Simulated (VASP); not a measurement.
A VASP calculation is set up with these files.

INCAR:
```
! general
SYSTEM  = BeSe
PREC    = Accurate
ENCUT   = 400
LREAL   = .False.
LASPH   = .True.

! electronic loop
EDIFF   = 1E-8
NELM    = 100
ALGO    = Normal
LMAXMIX = 4
LMIXTAU = .True.

! smearing
ISMEAR  = 0
SIGMA   = 0.05

! functional
METAGGA = R2SCAN

! ions
IBRION  = 1
NSW     = 30
ISIF    = 2
EDIFFG  = -0.001

! output
LWAVE   = .False.
LCHARG  = .False.
```

KPOINTS:
```
Automatic mesh
0
Gamma
8 8 8
0 0 0
```

### POSCAR
```
BeSe
1
    0.0000000000     2.5833433726     2.5833433726
    2.5833433726     0.0000000000     2.5833433726
    2.5833433726     2.5833433726    -0.0000000000
Be Se
1 1
Direct
  0.0000000000   0.0000000000   0.0000000000
  0.2500000000   0.2500000000   0.2500000000
```

POTCAR, in this order: Be Se (PBE.64 set). Program: vasp_std.

Problem. Translate this r2SCAN calculation to the unnamed code.

Solution. One equivalent input (not run):
Unnamed-code input:
```yaml
crystal:
  lattice:
    - [0.0000000, 2.5833434, 2.5833434]
    - [2.5833434, 0.0000000, 2.5833434]
    - [2.5833434, 2.5833434, 0.0000000]
  atoms:
    - { symbol: Be, position: [0.0000000, 0.0000000, 0.0000000] }
    - { symbol: Se, position: [0.2500000, 0.2500000, 0.2500000] }
kpoints:
  mp_grid: { grid: [8, 8, 8] }
hamiltonian:
  xc: r2scan
  pseudopotentials: { kind: paw }
scf:
  occupations: { method: gaussian, width: 0.05 }
  max_iter: 100
relax:
  max_steps: 30
  f_tol: 0.001
output: { forces: true, stress: true, eigenvalues: true }
```
What does not carry over: each code has its own PAW files, so the cut-off isn't converted (ENCUT is set for VASP's; basis.ecutwfc is left out, and the unnamed code then takes the one that its files recommend); the unnamed code stops its SCF on the density residual and VASP on the energy change (EDIFF).

The compound is BeSe in the zinc blende structure. It was relaxed first. The start is the result of an earlier pass.
